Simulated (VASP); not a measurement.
VASP ran on this input.

**INCAR**
```
# general
SYSTEM  = NaI
PREC    = Accurate
ENCUT   = 480   # plane-wave cut-off (eV)
LREAL   = F   # projection in real space or not
LASPH   = T   # aspherical one-centre terms

# electronic loop
EDIFF   = 1E-7
NELM    = 100
ALGO    = Normal   # blocked Davidson
LMAXMIX = 4   # l cut-off of mixed one-centre charges

# smearing
ISMEAR  = 0
SIGMA   = 0.05   # width (eV)

# functional
GGA     = PE   # PBE

# ions
IBRION  = 2
NSW     = 30
ISIF    = 2   # forces and stress, cell fixed
EDIFFG  = -0.01   # ionic stop

# output
LWAVE   = F
LCHARG  = F
```

**POSCAR**
```
NaI
1
    0.0162832374     3.2566474738     3.2566474738
    3.2729307112     0.0000000000     3.2729307112
    3.2566474738     3.2566474738     0.0162832374
Na I
1 1
Direct
  0.0000000000   0.0000000000   0.0000000000
  0.5000000000   0.5000000000   0.5000000000
```

KPOINTS:
```
Automatic mesh
0
gamma
  6 6 6
0 0 0
```

POTCAR, in this order: Na_pv I (PBE.64 set). Program: vasp_std.

### Question
Translate this PBE calculation to the unnamed code.

### Answer
One equivalent input (not run):
Unnamed-code input:
```yaml
crystal:
  lattice:
    - [0.0162832, 3.2566475, 3.2566475]
    - [3.2729307, 0.0000000, 3.2729307]
    - [3.2566475, 3.2566475, 0.0162832]
  atoms:
    - { symbol: Na, position: [0.0000000, 0.0000000, 0.0000000] }
    - { symbol: I, position: [0.5000000, 0.5000000, 0.5000000] }
kpoints:
  mp_grid: { grid: [6, 6, 6] }
hamiltonian:
  xc: pbe
  pseudopotentials: { kind: paw }
scf:
  occupations: { method: gaussian, width: 0.05 }
  max_iter: 100
relax:
  max_steps: 30
  f_tol: 0.01
output: { forces: true, stress: true, eigenvalues: true }
```
What does not carry over: each code has its own PAW files, so the cut-off isn't converted (ENCUT is set for VASP's; basis.ecutwfc is left out, and the unnamed code then takes the one that its files recommend); the unnamed code stops its SCF on the density residual and VASP on the energy change (EDIFF).

The compound is NaI in the rock salt structure. This cell was strained or had an atom moved on purpose.
